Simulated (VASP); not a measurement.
Output of a VASP run:

File OSZICAR:
```
       N       E                     dE             d eps       ncg     rms          rms(c)
DAV:   1     0.504216624400E+03    0.50422E+03   -0.31019E+04  2472   0.112E+03
DAV:   2    -0.384225684592E+02   -0.54264E+03   -0.52875E+03  2288   0.375E+02
DAV:   3    -0.661347030707E+02   -0.27712E+02   -0.27231E+02  2545   0.766E+01
DAV:   4    -0.666773448112E+02   -0.54264E+00   -0.54097E+00  2440   0.994E+00
DAV:   5    -0.666891135595E+02   -0.11769E-01   -0.11757E-01  2638   0.146E+00    0.298E+01
DAV:   6    -0.642058766004E+02    0.24832E+01   -0.22293E+01  2355   0.263E+01    0.697E+00
DAV:   7    -0.637406562960E+02    0.46522E+00   -0.33119E+00  2335   0.983E+00    0.692E+00
DAV:   8    -0.636318982294E+02    0.10876E+00   -0.42075E-01  2256   0.352E+00    0.772E-01
DAV:   9    -0.636304751287E+02    0.14231E-02   -0.18217E-02  2628   0.640E-01    0.480E-01
DAV:  10    -0.636299235551E+02    0.55157E-03   -0.26764E-03  2360   0.330E-01    0.117E-01
DAV:  11    -0.636298976658E+02    0.25889E-04   -0.27205E-04  2394   0.883E-02    0.519E-02
DAV:  12    -0.636298958532E+02    0.18126E-05   -0.17214E-05  2248   0.226E-02    0.110E-02
DAV:  13    -0.636298928632E+02    0.29900E-05   -0.24506E-06  1538   0.905E-03    0.395E-03
DAV:  14    -0.636298924532E+02    0.41004E-06   -0.29667E-07  1221   0.287E-03
   1 F= -.63629892E+02 E0= -.63629892E+02  d E =-.134022E-18
```

### OUTCAR
```
------------------------ aborting loop because EDIFF is reached ----------------------------------------
  FORCE on cell =-STRESS in cart. coord.  units (eV):
  Direction    XX          YY          ZZ          XY          YZ          ZX
  --------------------------------------------------------------------------------------
  Total       -3.0314947     -3.0314947     -3.0314947      0.0000000      0.0000000     -0.0000000
  in kB      -44.9566882    -44.9566882    -44.9566882      0.0000000      0.0000000     -0.0000000
  external PRESSURE =     -44.9566882 kB  Pullay stress =       0.0000000 kB
  volume of cell :      108.04
      direct lattice vectors                 reciprocal lattice vectors
     4.762749000  0.000000000  0.000000000     0.209962776  0.000000000  0.000000000
     0.000000000  4.762749000  0.000000000     0.000000000  0.209962776  0.000000000
     0.000000000  0.000000000  4.762749000     0.000000000  0.000000000  0.209962776
 POSITION                                       TOTAL-FORCE (eV/Angst)
 -----------------------------------------------------------------------------------
      0.77357      1.60781      3.15494         0.029674     -0.029674      0.029674
      1.60781      3.15494      0.77357        -0.029674      0.029674      0.029674
      3.15494      0.77357      1.60781         0.029674      0.029674     -0.029674
      3.98918      3.98918      3.98918        -0.029674     -0.029674     -0.029674
      4.14640      2.99772      1.76503         0.066890     -0.066890      0.066890
      2.99772      1.76503      4.14640        -0.066890      0.066890      0.066890
      1.76503      4.14640      2.99772         0.066890      0.066890     -0.066890
      0.61635      0.61635      0.61635        -0.066890     -0.066890     -0.066890
 -----------------------------------------------------------------------------------
    total drift:                                0.000002      0.000002     -0.000000
  FREE ENERGIE OF THE ION-ELECTRON SYSTEM (eV)
  ---------------------------------------------------
  free  energy   TOTEN  =       -63.6298924532 eV

  energy  without entropy=      -63.6298924532  energy(sigma->0) =      -63.62989245
```
(Selected blocks of OUTCAR.)

**POSCAR**
```
SiRu
1
    4.7627490000     0.0000000000     0.0000000000
    0.0000000000     4.7627490000     0.0000000000
    0.0000000000     0.0000000000     4.7627490000
Si Ru
4 4
Direct
  0.1624200000   0.3375800000   0.6624200000
  0.3375800000   0.6624200000   0.1624200000
  0.6624200000   0.1624200000   0.3375800000
  0.8375800000   0.8375800000   0.8375800000
  0.8705900000   0.6294100000   0.3705900000
  0.6294100000   0.3705900000   0.8705900000
  0.3705900000   0.8705900000   0.6294100000
  0.1294100000   0.1294100000   0.1294100000
```

**Question.** Write an INCAR and KPOINTS that could have produced this output.

**Answer.** Several could match; the one computed here: the input of the run itself, PBE GGA, plane waves, VASP's PBE PAW potentials (set 64).

### INCAR
```
! general
SYSTEM =SiRu
PREC   =Accurate
ENCUT  =300
LREAL  =.FALSE.
LASPH  =.TRUE.

! electronic loop
EDIFF  =1E-6
NELM   =100
ALGO   =Normal
LMAXMIX=4

! smearing
ISMEAR =0
SIGMA  =0.02

! functional
GGA    =PE

! ions
ISIF   =2

! output
LWAVE  =.FALSE.
LCHARG =.FALSE.
```

KPOINTS:
```
Automatic mesh
0
G
  7 7 7
0 0 0
```

POTCAR, in this order: Si Ru_pv (PBE.64 set). Program: vasp_std.

At this cut-off the stress carries a Pulay error, which pulls relaxed volumes low.

The structure comes from a computed database's SiRu entry; how it stands against other phases isn't given here. The cell was not relaxed at this level.
